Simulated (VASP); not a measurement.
# VP2 in VASP: notebook

Runs on VP2. Level: PBE. Tasks: single point.

Everything below comes from runs of VASP 6.6.1. Logs are shortened: lines on timing, memory, paths and dates and some standing lists are left out, and cuts for length are marked.

### 1 The cell of the first run

The structure is trigonal, space group P3m1 (No. 156). Conventional cell: a = 3.002 Å, b = 3.002 Å, c = 5.215 Å, α = 90.00°, β = 90.00°, γ = 120.00°. Within 3.2 Å of V (site symmetry 3m) lie 6 P at 2.40 to 2.41 Å and 6 V at 3.00 Å. Within 3.2 Å of P (site symmetry 3m) lie 3 V at 2.41 Å and 9 P at 2.56 to 3.00 Å. P (site symmetry 3m) has 3 V at 2.40 Å and 9 P at 2.56 to 3.00 Å within 3.2 Å.

### 2 Single point, PBE, collinear spin (atom 2 (P) moved 0.02 Å along z)

INCAR reads:

```
SYSTEM = VP2
PREC     = Accurate       ! precision mode
ENCUT    = 500            ! plane-wave cutoff, eV
EDIFF    = 1E-6           ! SCF threshold, eV
ISMEAR   = 0              ! smearing method
SIGMA    = 0.05           ! smearing width, eV
LREAL    = .False.        ! projectors in reciprocal space
LASPH    = .True.         ! aspherical terms in the spheres
NELM     = 200            ! most SCF steps
ALGO     = Normal         ! electronic algorithm
ISIF     = 2              ! what is computed and relaxed
LWAVE    = .False.        ! write WAVECAR
LCHARG   = .False.        ! write CHGCAR
ISPIN    = 2              ! spin polarisation
MAGMOM   = 0.05 0 0       ! initial moments
LORBIT   = 11             ! projections on sites
LMAXMIX  = 4              ! l up to which the mixer works
GGA      = PE             ! functional
NBANDS   = 22             ! bands
GGA_COMPAT= .False.
```

KPOINTS reads:

```
regular mesh
0
Gamma
  12 12 8
  0 0 0
```

POSCAR reads:

```
VP2
1.0
    3.0020050078      0.0000000000      0.0000000000
   -1.5010025039      2.5998125991      0.0000000000
    0.0000000000      0.0000000000      5.2146020184
V P
1 2
Direct
    0.0000000000      0.0000000000      0.0000000000
    0.3333333333      0.6666666667      0.3212000545
    0.6666666667      0.3333333333      0.6826353293
```

Potentials or basis: VASP PAW PBE potentials, release 64 (V_sv, P).

The run is started by

```
$ cat potpaw_PBE.64/V_sv/POTCAR potpaw_PBE.64/P/POTCAR > POTCAR
$ mpirun -np 1 vasp_std > vasp.out
```

OUTCAR:

```text
SYSTEM = VP2
   PREC = Accurate
   ENCUT = 500
   EDIFF = 1E-6
   ISMEAR = 0
   LREAL = .False.
   LASPH = .True.
   NELM = 200
   ISIF = 2
   ISPIN = 2
   LORBIT = 11
   GGA = PE

 ion  position               nearest neighbor table
   1  0.000  0.000  0.000-   3 2.40   3 2.40   3 2.40   2 2.41   2 2.41   2 2.41
   2  0.333  0.667  0.321-   1 2.41   1 2.41   1 2.41   3 2.56   3 2.56   3 2.56
   3  0.667  0.333  0.683-   1 2.40   1 2.40   1 2.40   2 2.56   2 2.56   2 2.56

  LATTYP: Found a hexagonal cell.
 ALAT       =     3.0020050078
 C/A-ratio  =     1.7370397467

  Lattice vectors:

 A1 = (   3.0020050078,   0.0000000000,   0.0000000000)
 A2 = (  -1.5010025039,   2.5998125991,   0.0000000000)
 A3 = (   0.0000000000,   0.0000000000,   5.2146020184)

Analysis of symmetry for initial positions (statically):
=====================================================================
 Subroutine PRICEL returns:
 Original cell was already a primitive cell.

 Routine SETGRP: Setting up the symmetry group for a
 hexagonal supercell.

 Subroutine GETGRP returns: Found  6 space group operations
 (whereof  6 operations were pure point group operations)
 out of a pool of 24 trial point group operations.

The static configuration has the point symmetry C_3v.

Analysis of symmetry for dynamics (positions and initial velocities):
=====================================================================
 Subroutine PRICEL returns:
 Original cell was already a primitive cell.

 Routine SETGRP: Setting up the symmetry group for a
 hexagonal supercell.

 Subroutine GETGRP returns: Found  6 space group operations
 (whereof  6 operations were pure point group operations)
 out of a pool of 24 trial point group operations.

The dynamic configuration has the point symmetry C_3v.

Analysis of structural, dynamic, and magnetic symmetry:
=====================================================================
 Subroutine PRICEL returns:
 Original cell was already a primitive cell.

 Routine SETGRP: Setting up the symmetry group for a
 hexagonal supercell.

 Subroutine GETGRP returns: Found  6 space group operations
 (whereof  6 operations were pure point group operations)
 out of a pool of 24 trial point group operations.

The overall configuration has the point symmetry C_3v.

 Subroutine INISYM returns: Found  6 space group operations
 (whereof  6 operations are pure point group operations),
 and found     1 'primitive' translations

----------------------------------------------------------------------------------------

                                     Primitive cell

  volume of cell :      40.6981

  direct lattice vectors                    reciprocal lattice vectors
     3.002005008  0.000000000  0.000000000     0.333110703  0.192321554  0.000000000
    -1.501002504  2.599812599  0.000000000     0.000000000  0.384643109  0.000000000
     0.000000000  0.000000000  5.214602018     0.000000000  0.000000000  0.191769189

  length of vectors
     3.002005008  3.002005008  5.214602018     0.384643109  0.384643109  0.191769189

  position of ions in fractional coordinates (direct lattice)
     0.000000000  0.000000000  0.000000000
     0.333333333  0.666666667  0.321200054
     0.666666667  0.333333333  0.682635329

  ion indices of the primitive-cell ions
   primitive index   ion index
                 1           1
                 2           2
                 3           3

----------------------------------------------------------------------------------------

 KPOINTS: regular mesh

Automatic generation of k-mesh.
 Grid dimensions read from file:
 generate k-points for:   12   12    8

 Generating k-lattice:

  Cartesian coordinates                     Fractional coordinates (reciprocal lattice)
     0.027759225  0.016026796  0.000000000     0.083333333 -0.000000000  0.000000000
     0.000000000  0.032053592  0.000000000     0.000000000  0.083333333  0.000000000
     0.000000000  0.000000000  0.023971149     0.000000000  0.000000000  0.125000000

  Length of vectors
     0.032053592  0.032053592  0.023971149

  Shift w.r.t. Gamma in fractional coordinates (k-lattice)
     0.000000000  0.000000000  0.000000000

 Subroutine IBZKPT returns following result:
 ===========================================

 Found    131 irreducible k-points:

 Following reciprocal coordinates:
            Coordinates               Weight
  0.000000  0.000000  0.000000      1.000000
  0.083333  0.000000  0.000000      6.000000
  0.166667  0.000000  0.000000      6.000000
  0.250000  0.000000  0.000000      6.000000
  0.333333 -0.000000  0.000000      6.000000
  0.416667 -0.000000  0.000000      6.000000
[... 16 lines left out ...]
  0.166667  0.000000  0.125000      6.000000
  0.000000  0.166667  0.125000      6.000000
 [... further k-points ...]
   k-points           NKPTS =    131   k-points in BZ     NKDIM =    131   number of bands    NBANDS=     22
   number of dos      NEDOS =    301   number of ions     NIONS =      3
   total plane-waves  NPLWV =  23040
   dimension x,y,z NGX =    24 NGY =   24 NGZ =   40
   dimension x,y,z NGXF=    48 NGYF=   48 NGZF=   80
   ions per type =               1   2
   NGX,Y,Z   is equivalent  to a cutoff of  13.29, 13.29, 12.75 a.u.
   NGXF,Y,Z  is equivalent  to a cutoff of  26.58, 26.58, 25.50 a.u.
 SYSTEM =  VP2
   PREC   = accura    normal or accurate (medium, high low for compatibility)
   ISTART =      0    job   : 0-new  1-cont  2-samecut
   ICHARG =      2    charge: 1-file 2-atom 10-const
   ISPIN  =      2    spin polarized calculation?
   LNONCOLLINEAR =      F non collinear calculations
   LSORBIT =      F    spin-orbit coupling
   LASPH  =      T    aspherical Exc in radial PAW
   ENCUT  =  500.0 eV  36.75 Ry    6.06 a.u.   5.47  5.47  9.51*2*pi/ulx,y,z
   NELM   =    200;   NELMIN=  2; NELMDL= -5     # of ELM steps
   EDIFF  = 0.1E-05   stopping-criterion for ELM
   LREAL  =      F    real-space projection
   EDIFFG = 0.1E-04   stopping-criterion for IOM
   NSW    =      0    number of steps for IOM
   IBRION =     -1    ionic relax: 0-MD 1-quasi-New 2-CG
   NFREE  =      0    steps in history (QN), initial steepest desc. (CG)
   ISIF   =      2    stress and relaxation
   ISYM   =      2    0-nonsym 1-usesym 2-fastsym
   POTIM  = 0.5000    time-step for ionic-motion
   TEBEG  =    0.0;   TEEND  =   0.0 temperature during run
   PSTRESS=    0.0 pullay stress
   NELECT =      23.0000    total number of electrons
   NUPDOWN=      -1.0000    fix difference up-down
   EMIN   =  10.00;   EMAX   =-10.00  energy-range for DOS
   EFERMI =   0.00;   METHOD = LEGACY
   ISMEAR =     0;   SIGMA  =   0.05  broadening in eV -4-tet -1-fermi 0-gaus
   EFERMI_NEDOS =   21; number of points for ismear=-14 and -15
   IALGO  =     38    algorithm
   IMIX   =      4    mixing-type and parameters
     AMIX     =   0.40;   BMIX     =  1.00
     AMIX_MAG =   1.60;   BMIX_MAG =  1.00
  volume/ion in A,a.u.               =      13.57        91.55
  Fermi-wavevector in a.u.,A,eV,Ry     =   1.353503  2.557750 24.925471  1.831970
  Thomas-Fermi vector in A             =   2.480753
   LORBIT       =     11    0 simple, 1 ext, 2 COOP (PROOUT), +10 PAW based schemes
   GGA     = PE    functional components
   LHFCALC =     F    Hartree Fock is set to
   AEXX    =    0.0000 exact exchange contribution
   IVDW    =     0    specifies the selected vdW correction
   LEPSILON=     F    determine dielectric tensor
   LRPA    =     F    only Hartree local field effects (RPA)
 spin polarized calculation
 Gauss-broadening in eV      SIGMA  =   0.05
  energy-cutoff  :      500.00
  volume of cell :       40.70
 maximum number of plane-waves:      1057
 NGX is ok and might be reduce to    24
   NGX = 11   NGY = 11   NGZ = 19

 number of electron      23.0000006 magnetization      -0.0000171

 number of electron      23.0000006 magnetization       0.0000141

 Free energy of the ion-electron system (eV)
  ---------------------------------------------------
  ext. energy  EPLUGINS =         0.00000000
  ---------------------------------------------------
  free energy    TOTEN  =       -20.71709814 eV

  energy without entropy =      -20.71559363  energy(sigma->0) =      -20.71634589

 E-fermi :   9.9103     XC(G=0): -12.0643

 val. band max:        9.8946251104   @ k =   0.0833   0.0833   0.5000
 cond. band min:       9.9241651429   @ k =  -0.1667   0.4167   0.3750
 fundamental gap:      0.0295400325
 Fermi energy:         9.9103075394

 spin component 1

 k-point     1 :       0.0000    0.0000    0.0000
  band No.  band energies     occupation
      1     -53.9596      1.00000
      2     -27.7920      1.00000
      3     -27.7491      1.00000
      4     -27.7491      1.00000
      5      -4.8709      1.00000
      6      -0.0967      1.00000
[... 14 lines left out ...]
     21      20.7150      0.00000
     22      22.4587      0.00000
[... 552 lines left out ...]
  band No.  band energies     occupation
      1     -53.9516      1.00000
      2     -27.8122      1.00000
      3     -27.7804      1.00000
      4     -27.7637      1.00000
      5      -4.2562      1.00000
      6      -0.0122      1.00000
[... 14 lines left out ...]
     21      21.4253      0.00000
     22      21.9201      0.00000

 [... further k-points ...]

 spin component 2

 k-point     1 :       0.0000    0.0000    0.0000
  band No.  band energies     occupation
      1     -53.9596      1.00000
      2     -27.7920      1.00000
      3     -27.7491      1.00000
      4     -27.7491      1.00000
      5      -4.8709      1.00000
      6      -0.0967      1.00000
[... 14 lines left out ...]
     21      20.7150      0.00000
     22      22.4587      0.00000
[... 552 lines left out ...]
  band No.  band energies     occupation
      1     -53.9516      1.00000
      2     -27.8122      1.00000
      3     -27.7804      1.00000
      4     -27.7638      1.00000
      5      -4.2562      1.00000
      6      -0.0122      1.00000
[... 14 lines left out ...]
     21      21.4253      0.00000
     22      21.9201      0.00000

 [... further k-points ...]

------------------------ aborting loop because EDIFF is reached ----------------------------------------

  FORCE on cell =-STRESS in cart. coord.  units (eV):
  Direction    XX          YY          ZZ          XY          YZ          ZX
  --------------------------------------------------------------------------------------
  -------------------------------------------------------------------------------------
  Total       -0.1050945     -0.1050945     -0.2712132      0.0000000      0.0000000      0.0000000
  in kB       -4.1372887     -4.1372887    -10.6769409      0.0000000      0.0000000      0.0000000
  external PRESSURE =      -6.3171728 kB  Pullay stress =       0.0000000 kB

 VOLUME and BASIS-vectors are now :
 -----------------------------------------------------------------------------
  energy-cutoff  :      500.00
  volume of cell :       40.70
      direct lattice vectors                 reciprocal lattice vectors
     3.002005008  0.000000000  0.000000000     0.333110703  0.192321554  0.000000000
    -1.501002504  2.599812599  0.000000000     0.000000000  0.384643109  0.000000000
     0.000000000  0.000000000  5.214602018     0.000000000  0.000000000  0.191769189

 POSITION                                       TOTAL-FORCE (eV/Angst)
 -----------------------------------------------------------------------------------
      0.00000      0.00000      0.00000        -0.000000     -0.000000      0.147309
     -0.00000      1.73321      1.67493        -0.000000      0.000000     -0.166857
      1.50100      0.86660      3.55967         0.000000     -0.000000      0.019548
 -----------------------------------------------------------------------------------
    total drift:                               -0.000000     -0.000000      0.000086

  FREE ENERGIE OF THE ION-ELECTRON SYSTEM (eV)
  ---------------------------------------------------
  free  energy   TOTEN  =       -20.7170981369 eV

  energy  without entropy=      -20.7155936333  energy(sigma->0) =      -20.71634589

 total charge

# of ion       s       p       d       tot
------------------------------------------
    1        2.250   6.241   3.207  11.699
    2        1.072   1.353   0.000   2.425
    3        1.071   1.360   0.000   2.431
--------------------------------------------------
tot          4.393   8.955   3.207  16.555

 magnetization (x)

# of ion       s       p       d       tot
------------------------------------------
    1        0.000   0.000   0.000   0.000
    2       -0.000  -0.000   0.000  -0.000
    3        0.000  -0.000   0.000  -0.000
--------------------------------------------------
tot          0.000  -0.000   0.000   0.000
```

It took 2.1 min on 1 thread of Oxide Virtual Turin-like, shared host; peak memory 0.26 GiB.

Results:

- Free energy: -20.7171 eV
- Pressure: -0.6 GPa
- Largest force: 0.167 eV/Å
- Net moment: 0.00 μB per cell
- Valence electrons inside the program's atomic spheres: V 11.70; P 2.42, 2.43

Forces on the atoms (eV/Å):
```
V    0.000  0.000  0.147
P    0.000  0.000 -0.167
P    0.000  0.000  0.020
```

Stress tensor (GPa, compression positive):
```
-0.41  0.00  0.00
 0.00 -0.41  0.00
 0.00  0.00 -1.07
```

Levels at points of the mesh, in eV from the Fermi level:
Spin up:
| k point | band 10 | band 11 | band 12 | band 13 | band 14 | band 15 |
| --- | --- | --- | --- | --- | --- | --- |
| (0.00, 0.00, 0.00) | -0.27 | 0.82 | 0.82 | 3.78 | 3.78 | 4.18 |
| (0.50, 0.00, 0.00) | -2.15 | -0.92 | -0.47 | 0.15 | 2.17 | 2.70 |
| (0.00, 0.00, 0.50) | -0.75 | 0.73 | 0.73 | 2.54 | 2.54 | 3.53 |
| (0.50, 0.00, 0.50) | -1.85 | -1.07 | 1.63 | 2.15 | 2.42 | 2.62 |
Spin down:
| k point | band 10 | band 11 | band 12 | band 13 | band 14 | band 15 |
| --- | --- | --- | --- | --- | --- | --- |
| (0.00, 0.00, 0.00) | -0.27 | 0.82 | 0.82 | 3.78 | 3.78 | 4.18 |
| (0.50, 0.00, 0.00) | -2.15 | -0.92 | -0.47 | 0.15 | 2.17 | 2.70 |
| (0.00, 0.00, 0.50) | -0.75 | 0.73 | 0.73 | 2.54 | 2.54 | 3.53 |
| (0.50, 0.00, 0.50) | -1.85 | -1.07 | 1.63 | 2.15 | 2.42 | 2.62 |

Caveat: the cell differs from its parent crystal (atom 2 (P) moved 0.02 Å along z).

[end of part 1 of 2]
